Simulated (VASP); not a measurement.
All values below come from PBEsol GGA, VASP's PBE PAW potentials (set 64) (plane waves; VASP).

A VASP calculation is set up with these files.

KPOINTS:
```
Automatic
0
gamma
8 8 8
0 0 0
```

File POSCAR:
```
Mg2Ge
1
    0.0000000000     3.1769308785     3.1769308785
    3.1769308785     0.0000000000     3.1769308785
    3.1769308785     3.1769308785    -0.0000000000
Mg Ge
2 1
Direct
  0.2500000000   0.2500000000   0.2500000000
  0.7500000000   0.7500000000   0.7500000000
  0.0000000000   1.0000000000   0.0000000000
```

### INCAR
```
SYSTEM = Mg2Ge
PREC = Accurate; ENCUT = 400; LREAL = .False.
LASPH = .True.
EDIFF = 1E-7; NELM = 100; ALGO = Normal
LMAXMIX = 4
ISMEAR = -5
GGA = PS
ISIF = 2
LWAVE = .False.; LCHARG = .True.; LORBIT = 11
NEDOS = 601
```

POTCAR, in this order: Mg Ge_d (PBE.64 set). Program: vasp_std.

Output

### OUTCAR
```
 ion  position               nearest neighbor table
   1  0.250  0.250  0.250-   3 2.75   3 2.75   3 2.75   3 2.75   2 3.18   2 3.18   2 3.18   2 3.18
                             2 3.18   2 3.18
   2  0.750  0.750  0.750-   3 2.75   3 2.75   3 2.75   3 2.75   1 3.18   1 3.18   1 3.18   1 3.18
                             1 3.18   1 3.18
   3  0.000  0.000  0.000-   2 2.75   2 2.75   2 2.75   1 2.75   1 2.75   1 2.75   2 2.75   1 2.75
  LATTYP: Found a face centered cubic cell.
 ALAT       =     6.3538617570
 Subroutine PRICEL returns:
 Original cell was already a primitive cell.
 Subroutine GETGRP returns: Found 48 space group operations
The static configuration has the point symmetry O_h .
The dynamic configuration has the point symmetry O_h .
 Subroutine INISYM returns: Found 48 space group operations
 Subroutine IBZKPT returns following result:
 Found     29 irreducible k-points:

 Following reciprocal coordinates:
            Coordinates               Weight
  0.000000  0.000000  0.000000      1.000000
  0.125000  0.000000  0.000000      8.000000
  0.250000  0.000000  0.000000      8.000000
  0.375000  0.000000  0.000000      8.000000
  0.500000  0.000000  0.000000      4.000000
  0.125000  0.125000  0.000000      6.000000
...
```

**OSZICAR**
```
       N       E                     dE             d eps       ncg     rms          rms(c)
DAV:   1     0.724583246666E+02    0.72458E+02   -0.79546E+03   779   0.196E+03
DAV:   2    -0.108280867756E+01   -0.73541E+02   -0.71692E+02   784   0.382E+02
DAV:   3    -0.953865954670E+01   -0.84559E+01   -0.84351E+01   939   0.927E+01
DAV:   4    -0.976442471885E+01   -0.22577E+00   -0.22571E+00   874   0.161E+01
DAV:   5    -0.976960625961E+01   -0.51815E-02   -0.51813E-02   947   0.259E+00    0.332E+00
DAV:   6    -0.933708412598E+01    0.43252E+00   -0.57656E-01   914   0.382E+00    0.171E+00
DAV:   7    -0.924284636272E+01    0.94238E-01   -0.29681E-01   929   0.388E+00    0.510E-01
DAV:   8    -0.924124991264E+01    0.15965E-02   -0.15669E-02   919   0.217E+00    0.113E-01
DAV:   9    -0.924096431062E+01    0.28560E-03   -0.12837E-03   954   0.697E-01    0.245E-02
DAV:  10    -0.924095891451E+01    0.53961E-05   -0.58655E-05   839   0.635E-02    0.769E-03
DAV:  11    -0.924096224645E+01   -0.33319E-05   -0.71598E-06   874   0.295E-02    0.332E-03
DAV:  12    -0.924096210788E+01    0.13858E-06   -0.13810E-06   939   0.136E-02    0.791E-04
DAV:  13    -0.924096205814E+01    0.49732E-07   -0.94046E-08   625   0.207E-03
   1 F= -.92409621E+01 E0= -.92409621E+01  d E =0.000000E+00
```

File OUTCAR:
```
------------------------ aborting loop because EDIFF is reached ----------------------------------------
  FORCE on cell =-STRESS in cart. coord.  units (eV):
  Direction    XX          YY          ZZ          XY          YZ          ZX
  --------------------------------------------------------------------------------------
  Total        0.0116408      0.0116408      0.0116408      0.0000000      0.0000000      0.0000000
  in kB        0.2908316      0.2908316      0.2908316      0.0000000      0.0000000      0.0000000
  external PRESSURE =       0.2908316 kB  Pullay stress =       0.0000000 kB
  volume of cell :       64.13
      direct lattice vectors                 reciprocal lattice vectors
     0.000000000  3.176930878  3.176930878    -0.157384601  0.157384601  0.157384601
     3.176930878  0.000000000  3.176930878     0.157384601 -0.157384601  0.157384601
     3.176930878  3.176930878  0.000000000     0.157384601  0.157384601 -0.157384601
  FREE ENERGIE OF THE ION-ELECTRON SYSTEM (eV)
  ---------------------------------------------------
  free  energy   TOTEN  =        -9.2409620581 eV

  energy  without entropy=       -9.2409620581  energy(sigma->0) =       -9.24096206

 total charge

# of ion       s       p       d       tot
------------------------------------------
    1        0.182   0.140   0.024   0.346
    2        0.182   0.140   0.024   0.346
    3        1.116   1.382   9.962  12.460
--------------------------------------------------
tot          1.479   1.663  10.010  13.153
```
(Selected blocks of OUTCAR.)

The compound is Mg2Ge in the antifluorite structure. It was relaxed first.
